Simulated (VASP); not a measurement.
Level of theory: AM05 GGA with VASP's PBE PAW potentials (set 64), plane waves. The counts asked for below follow from the cell, cutoff and mesh, and carry no error of the functional.

A VASP calculation is set up with these files.

**INCAR**
```
SYSTEM = KMgF3
PREC = Accurate
ENCUT = 520
EDIFF = 1E-7
NELM = 100
ALGO = Normal
LREAL = .FALSE.
LASPH = .TRUE.
ISMEAR = 0
SIGMA = 0.05
GGA = AM
LWAVE = .FALSE.
LCHARG = .FALSE.
ISIF = 2
```

KPOINTS:
```
Regular mesh
0
gamma
  6 6 6
```

File POSCAR:
```
KMgF3
1
    3.9262403791     0.0000000000     0.0000000000
    0.0000000000     3.9262403791     0.0000000000
    0.0000000000     0.0000000000     3.9262403791
K Mg F
1 1 3
Direct
  0.0000000000   0.0000000000   0.0000000000
  0.5000000000   0.5000000000   0.5000000000
  0.5000000000   0.0000000000   0.5000000000
  0.0000000000   0.5000000000   0.5000000000
  0.5000000000   0.5000000000   0.0000000000
```

POTCAR, in this order: K_sv Mg F (PBE.64 set). Program: vasp_std.

Task: What will the output report for the number of irreducible k-points (NKPTS), largest plane-wave count, number of space-group operations, FFT grid (NGX, NGY, NGZ)?

Result: 
| Quantity | Result |
|---|---|
| number of irreducible k-points (NKPTS) | 20 |
| largest plane-wave count | 1654 |
| number of space-group operations | 48 |
| FFT grid (NGX, NGY, NGZ) | 30 × 30 × 30 |

The compound is KMgF3 in the cubic perovskite structure. This cell is one point of a volume scan, at 0.94 of the reference volume.
